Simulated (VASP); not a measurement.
TaBe:

```
Ta Be
1.0
     0.00000    2.16700    2.16700
     2.16700    0.00000    2.16700
     2.16700    2.16700    0.00000
Ta Be
1 1
Direct
  0.50000 0.50000 0.50000
  0.00000 0.00000 0.00000
```

The cell was built by a generator and needn't be a form met in nature.

- Program: VASP 6.6.1
- Task: relaxation of cell and atoms
- Functional: PBE
- Potentials or basis: VASP PAW PBE potentials, release 64 (Ta_pv, Be)
- Cutoff: 600 eV
- k mesh: 11 × 11 × 11
- Occupations: methfessel-paxton, width 0.1 eV
- Spin: no spin polarisation

At the start: pressure 91.9 GPa; volume 10.18 Å³/atom.

**Question.** How do energy, volume and symmetry change on relaxing?

**Answer.** Over 5 steps the energy falls by 819.9 meV/atom and the volume is 13.86 Å³/atom (+36.2 %); space group Fm-3m (No. 225, to 0.05 Å).

The path:
| step | energy change (eV) | largest force (eV/Å) | pressure (GPa) | volume (Å³) |
| --- | --- | --- | --- | --- |
| 1 | 0.0000 | 0.0000 | 91.86 | 20.35 |
| 2 | 0.3332 | 0.0000 | -28.94 | 42.83 |
| 3 | -1.6287 | 0.0000 | -4.25 | 28.52 |
| 4 | -1.6387 | 0.0000 | -1.39 | 27.97 |
| 5 | -1.6398 | 0.0000 | 0.02 | 27.72 |

Final structure:
```
CELL_PARAMETERS angstrom
0.00000 2.40211 2.40211
2.40211 0.00000 2.40211
2.40211 2.40211 0.00000
ATOMIC_POSITIONS crystal
Ta 0.50000 0.50000 0.50000
Be 0.00000 0.00000 0.00000
```

Caveat: the volume moved by over 15 % at a fixed basis, so the end points are rough.

Run time: the PBE cell relaxation behind this (2 atoms in its input) needed 28 s (wall time) on one MPI rank of Intel Xeon 6975P-C (Granite Rapids). Command: `mpirun -np 1 vasp_std > vasp.out`. The host was shared, so the time is rough.
